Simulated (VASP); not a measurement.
Data:

```
CELL_PARAMETERS angstrom
      4.02891     0.00000     0.00000
      0.00000     4.02891     0.00000
      0.00000     0.00000     4.02891
ATOMIC_POSITIONS crystal
  Tl 0.00000 0.00000 0.00000
  Br 0.50000 0.50000 0.50000
```

Level of theory: PBE0 hybrid, VASP's PBE PAW potentials (set 64) (plane waves; VASP). Settings: 520 eV cut-off, 6×6×6 Γ-centred mesh, Gaussian smearing of 0.050 eV, potentials Tl_d Br.

Task: Give the energy at these volumes per atom, relative to the lowest: 30.17, 31.17, 32.16, 33.16, 34.15 Å³.

Result: 14.6, 4.8, 0.2, 0.0, 3.4 meV/atom. A third-order Birch-Murnaghan fit gives B0 = 20.9 GPa and B0′ = 5.2.

The compound is TlBr in the CsCl type structure. It was relaxed first. The cell's shape comes from a PBE relaxation.
